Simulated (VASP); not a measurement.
# SrTl2 (P1) in VASP: single point with BLYP

Aim: the single point of SrTl2 with BLYP.

Program: VASP 6.6.1. These are calculated values, not measurements. Logs are shortened: lines on timing, memory, paths and dates and some standing lists are left out, and cuts for length are marked.

## (1) The cell of the first run

The typed cell holds 3 atoms: a = 4.920 Å, b = 5.176 Å, c = 6.473 Å, α = 65.46°, β = 69.69°, γ = 88.20°.

## (2) Single point, BLYP

Contents of INCAR:

```
  AGGAC = 1.0
  AGGAX = 1.0
  ALDAC = 0.0
  ALDAX = 1.0
  ALGO = Normal
  EDIFF = 1E-6
  ENCUT = 500
  GGA = B5
  GGA_COMPAT = False
  ISIF = 2
  ISMEAR = -1
  LASPH = True
  LCHARG = False
  LREAL = False
  LWAVE = False
  NBANDS = 25
  NELM = 120
  PREC = Accurate
  SIGMA = 0.0879
```

Contents of KPOINTS:

```
Automatic mesh
0
Gamma
  4 4 4
  0 0.5 0.5
```

Contents of POSCAR:

```
SrTl2
1.0
    0.0794920000      4.9178730000      0.1296110000
    5.1748990000      0.0794920000     -0.0114560000
    2.6405330000      2.3477880000     -5.4241470000
Tl Sr
2 1
Direct
    0.7496580000      0.2858310000      0.4716760000
    0.2394420000      0.7306110000      0.4883670000
    0.9668820000      0.0208410000      0.9903390000
```

Potentials or basis: VASP PAW PBE potentials, release 64 (Tl_d, Sr_sv).

Run with:

```bash
> cat potpaw_PBE.64/Tl_d/POTCAR potpaw_PBE.64/Sr_sv/POTCAR > POTCAR
> mpirun -np 1 vasp_std > vasp.out
```

OUTCAR:

```text
EDIFF = 1E-6
   ENCUT = 500
   GGA = B5
   ISIF = 2
   ISMEAR = -1
   LASPH = True
   LREAL = False
   NELM = 120
   PREC = Accurate

 ion  position               nearest neighbor table
   1  0.750  0.286  0.472-   2 3.36   2 3.44   3 3.59   3 3.66   2 3.68   3 3.73   2 3.82   3 3.94

   2  0.239  0.731  0.488-   1 3.36   1 3.44   3 3.64   3 3.65   1 3.68   3 3.71   1 3.82   3 3.94

   3  0.967  0.021  0.990-   1 3.59   2 3.64   2 3.65   1 3.66   2 3.71   1 3.73   2 3.94   1 3.94

  LATTYP: Found a triclinic cell.
 ALAT       =     6.6760484856
 B/A-ratio  =     0.9936851060
 C/A-ratio  =     1.0863202536
 COS(alpha) =     0.0008968053
 COS(beta)  =     0.5706683991
 COS(gamma) =     0.6976139230

  Lattice vectors:

 A1 = (  -2.6138580000,  -2.6495770000,  -5.5423020000)
 A2 = (   2.5610410000,  -2.5700850000,  -5.5537580000)
 A3 = (  -5.2543910000,  -4.9973650000,  -0.1181550000)

Analysis of symmetry for initial positions (statically):
=====================================================================
 Subroutine PRICEL returns:
 Original cell was already a primitive cell.

 Routine SETGRP: Setting up the symmetry group for a
 triclinic supercell.

 Subroutine GETGRP returns: Found  1 space group operations
 (whereof  1 operations were pure point group operations)
 out of a pool of  2 trial point group operations.

The static configuration has the point symmetry C_1 .

Analysis of symmetry for dynamics (positions and initial velocities):
=====================================================================
 Subroutine PRICEL returns:
 Original cell was already a primitive cell.

 Routine SETGRP: Setting up the symmetry group for a
 triclinic supercell.

 Subroutine GETGRP returns: Found  1 space group operations
 (whereof  1 operations were pure point group operations)
 out of a pool of  2 trial point group operations.

The dynamic configuration has the point symmetry C_1 .

 Subroutine INISYM returns: Found  1 space group operations
 (whereof  1 operations are pure point group operations),
 and found     1 'primitive' translations

----------------------------------------------------------------------------------------

                                     Primitive cell

  volume of cell :     139.4084

  direct lattice vectors                    reciprocal lattice vectors
     0.079492000  4.917873000  0.129611000    -0.002899969  0.201129627  0.085645220
     5.174899000  0.079492000 -0.011456000     0.193528955 -0.005547860  0.091810637
     2.640533000  2.347788000 -5.424147000    -0.000478036  0.004817747 -0.182508184

  length of vectors
     4.920222844  5.175522184  6.473476168     0.218624428  0.214274189  0.182572387

  position of ions in fractional coordinates (direct lattice)
     0.749658000  0.285831000  0.471676000
     0.239442000  0.730611000  0.488367000
     0.966882000  0.020841000  0.990339000

  ion indices of the primitive-cell ions
   primitive index   ion index
                 1           1
                 2           2
                 3           3

----------------------------------------------------------------------------------------

 KPOINTS: Automatic mesh

Automatic generation of k-mesh.
 Grid dimensions read from file:
 generate k-points for:    4    4    4

 Generating k-lattice:

  Cartesian coordinates                     Fractional coordinates (reciprocal lattice)
    -0.000724992  0.050282407  0.021411305     0.250000000  0.000000000  0.000000000
     0.048382239 -0.001386965  0.022952659    -0.000000000  0.250000000  0.000000000
    -0.000119509  0.001204437 -0.045627046     0.000000000  0.000000000  0.250000000

  Length of vectors
     0.054656107  0.053568547  0.045643097

  Shift w.r.t. Gamma in fractional coordinates (k-lattice)
     0.000000000  0.500000000  0.500000000

 Subroutine IBZKPT returns following result:
 ===========================================

 Found     32 irreducible k-points:

 Following reciprocal coordinates:
            Coordinates               Weight
  0.000000  0.125000  0.125000      2.000000
  0.250000  0.125000  0.125000      2.000000
  0.500000  0.125000  0.125000      2.000000
 -0.250000  0.125000  0.125000      2.000000
  0.000000  0.375000  0.125000      2.000000
  0.250000  0.375000  0.125000      2.000000
[... 16 lines left out ...]
  0.500000  0.375000  0.375000      2.000000
 -0.250000  0.375000  0.375000      2.000000
 [... further k-points ...]
   k-points           NKPTS =     32   k-points in BZ     NKDIM =     32   number of bands    NBANDS=     25
   number of dos      NEDOS =    301   number of ions     NIONS =      3
   total plane-waves  NPLWV =  69120
   dimension x,y,z NGX =    36 NGY =   40 NGZ =   48
   dimension x,y,z NGXF=    72 NGYF=   80 NGZF=   96
   ions per type =               2   1
   NGX,Y,Z   is equivalent  to a cutoff of  12.16, 12.85, 12.33 a.u.
   NGXF,Y,Z  is equivalent  to a cutoff of  24.33, 25.70, 24.65 a.u.
 SYSTEM =  unknown system
   PREC   = accura    normal or accurate (medium, high low for compatibility)
   ISTART =      0    job   : 0-new  1-cont  2-samecut
   ICHARG =      2    charge: 1-file 2-atom 10-const
   ISPIN  =      1    spin polarized calculation?
   LNONCOLLINEAR =      F non collinear calculations
   LSORBIT =      F    spin-orbit coupling
   LASPH  =      T    aspherical Exc in radial PAW
   ENCUT  =  500.0 eV  36.75 Ry    6.06 a.u.   8.97  9.44 11.80*2*pi/ulx,y,z
   NELM   =    120;   NELMIN=  2; NELMDL= -5     # of ELM steps
   EDIFF  = 0.1E-05   stopping-criterion for ELM
   LREAL  =      F    real-space projection
   EDIFFG = 0.1E-04   stopping-criterion for IOM
   NSW    =      0    number of steps for IOM
   IBRION =     -1    ionic relax: 0-MD 1-quasi-New 2-CG
   NFREE  =      0    steps in history (QN), initial steepest desc. (CG)
   ISIF   =      2    stress and relaxation
   ISYM   =      2    0-nonsym 1-usesym 2-fastsym
   POTIM  = 0.5000    time-step for ionic-motion
   TEBEG  =    0.0;   TEEND  =   0.0 temperature during run
   PSTRESS=    0.0 pullay stress
   NELECT =      36.0000    total number of electrons
   NUPDOWN=      -1.0000    fix difference up-down
   EMIN   =  10.00;   EMAX   =-10.00  energy-range for DOS
   EFERMI =   0.00;   METHOD = LEGACY
   ISMEAR =    -1;   SIGMA  =   0.09  broadening in eV -4-tet -1-fermi 0-gaus
   EFERMI_NEDOS =   21; number of points for ismear=-14 and -15
   IALGO  =     38    algorithm
   IMIX   =      4    mixing-type and parameters
     AMIX     =   0.40;   BMIX     =  1.00
     AMIX_MAG =   1.60;   BMIX_MAG =  1.00
  volume/ion in A,a.u.               =      46.47       313.59
  Fermi-wavevector in a.u.,A,eV,Ry     =   1.042508  1.970054 14.787119  1.086823
  Thomas-Fermi vector in A             =   2.177176
   LORBIT       =      0    0 simple, 1 ext, 2 COOP (PROOUT), +10 PAW based schemes
   GGA     = B5    functional components
   LHFCALC =     F    Hartree Fock is set to
   AEXX    =    0.0000 exact exchange contribution
   IVDW    =     0    specifies the selected vdW correction
   LEPSILON=     F    determine dielectric tensor
   LRPA    =     F    only Hartree local field effects (RPA)
 non-spin polarized calculation
  energy-cutoff  :      500.00
  volume of cell :      139.41
 maximum number of plane-waves:      3563
   NGX = 17   NGY = 19   NGZ = 23

 number of electron      36.0000002 magnetization

 Free energy of the ion-electron system (eV)
  ---------------------------------------------------
  ext. energy  EPLUGINS =         0.00000000
  ---------------------------------------------------
  free energy    TOTEN  =        -4.73964966 eV

  energy without entropy =       -4.63932975  energy(sigma->0) =       -4.68948970

 E-fermi :   3.0525     XC(G=0):  -7.2920

 val. band max:        3.0508139720   @ k =   0.0000   0.1250   0.1250
 cond. band min:       3.0670774733   @ k =   0.0000   0.3750   0.3750
 fundamental gap:      0.0162635013
 Fermi energy:         3.0524622487

 k-point     1 :       0.0000    0.1250    0.1250
  band No.  band energies     occupation
      1     -33.7808      2.00000
      2     -15.8207      2.00000
      3     -15.8032      2.00000
      4     -15.7752      2.00000
      5      -8.6875      2.00000
      6      -8.5536      2.00000
[... 17 lines left out ...]
     24       7.1683      0.00000
     25       7.3732      0.00000

 k-point     2 :       0.2500    0.1250    0.1250
  band No.  band energies     occupation
      1     -33.7805      2.00000
      2     -15.8278      2.00000
      3     -15.8061      2.00000
      4     -15.7747      2.00000
      5      -8.6505      2.00000
      6      -8.5131      2.00000
[... 17 lines left out ...]
     24       7.0147      0.00000
     25       7.2373      0.00000

 k-point     3 :       0.5000    0.1250    0.1250
  band No.  band energies     occupation
      1     -33.7802      2.00000
      2     -15.8373      2.00000
      3     -15.8066      2.00000
      4     -15.7745      2.00000
      5      -8.5263      2.00000
      6      -8.5050      2.00000
[... 17 lines left out ...]
     24       6.2465      0.00000
     25       6.8118      0.00000

 k-point     4 :      -0.2500    0.1250    0.1250
  band No.  band energies     occupation
      1     -33.7805      2.00000
      2     -15.8281      2.00000
      3     -15.8058      2.00000
      4     -15.7751      2.00000
      5      -8.6222      2.00000
      6      -8.5150      2.00000
[... 17 lines left out ...]
     24       6.3079      0.00000
     25       7.1079      0.00000
[... 477 lines left out ...]
 k-point    22 :       0.2500    0.3750    0.3750
  band No.  band energies     occupation
      1     -33.7803      2.00000
      2     -15.8289      2.00000
      3     -15.8128      2.00000
      4     -15.7746      2.00000
      5      -8.6242      2.00000
      6      -8.5157      2.00000
[... 17 lines left out ...]
     24       6.6442      0.00000
     25       7.4581      0.00000

 k-point    23 :       0.5000    0.3750    0.3750
  band No.  band energies     occupation
      1     -33.7800      2.00000
      2     -15.8369      2.00000
      3     -15.8146      2.00000
      4     -15.7739      2.00000
      5      -8.6058      2.00000
      6      -8.5586      2.00000
[... 17 lines left out ...]
     24       6.6880      0.00000
     25       7.2795      0.00000

 k-point    24 :      -0.2500    0.3750    0.3750
  band No.  band energies     occupation
      1     -33.7803      2.00000
      2     -15.8292      2.00000
      3     -15.8124      2.00000
      4     -15.7750      2.00000
      5      -8.5844      2.00000
      6      -8.5155      2.00000
[... 17 lines left out ...]
     24       6.4729      0.00000
     25       7.2613      0.00000

 [... further k-points ...]

------------------------ aborting loop because EDIFF is reached ----------------------------------------

  FORCE on cell =-STRESS in cart. coord.  units (eV):
  Direction    XX          YY          ZZ          XY          YZ          ZX
  --------------------------------------------------------------------------------------
  -------------------------------------------------------------------------------------
  Total       -0.8028732     -1.4382326     -0.6196814      0.4172618     -0.2873761      0.4127893
  in kB       -9.2271708    -16.5291569     -7.1218050      4.7954597     -3.3027236      4.7440584
  external PRESSURE =     -10.9593776 kB  Pullay stress =       0.0000000 kB

 VOLUME and BASIS-vectors are now :
 -----------------------------------------------------------------------------
  energy-cutoff  :      500.00
  volume of cell :      139.41
      direct lattice vectors                 reciprocal lattice vectors
     0.079492000  4.917873000  0.129611000    -0.002899969  0.201129627  0.085645220
     5.174899000  0.079492000 -0.011456000     0.193528955 -0.005547860  0.091810637
     2.640533000  2.347788000 -5.424147000    -0.000478036  0.004817747 -0.182508184

 POSITION                                       TOTAL-FORCE (eV/Angst)
 -----------------------------------------------------------------------------------
      2.78421      4.81684     -2.46455        -0.154616     -0.065335      0.031456
      5.08942      2.38221     -2.62631         0.181517      0.012469     -0.048871
      2.79973      7.08177     -5.24666        -0.026901      0.052866      0.017415
 -----------------------------------------------------------------------------------
    total drift:                               -0.000213     -0.000084      0.000042

  FREE ENERGIE OF THE ION-ELECTRON SYSTEM (eV)
  ---------------------------------------------------
  free  energy   TOTEN  =        -4.7396496561 eV

  energy  without entropy=       -4.6393297465  energy(sigma->0) =       -4.68948970
```

Run time: 85 s. Hardware: 1 thread of AMD EPYC 7R13 (Zen 3), shared host; peak memory 0.27 GiB.

What came out:

```yaml
Free_energy: -4.7396 eV
Pressure: -1.1 GPa
Largest_force: 0.188 eV/Å
Band_gap_on_the_k_mesh: zero (bands 18 and 19 overlap by 0.88 eV)
```

Forces in eV/Å, atoms in the order of the input:
```
Tl  -0.155 -0.065  0.031
Tl   0.182  0.012 -0.049
Sr  -0.027  0.053  0.017
```

Caveat: the PAW data sets were made with another functional, which shifts forces and pressure a little; spin-orbit coupling is left out, which moves the levels of the heavy elements.
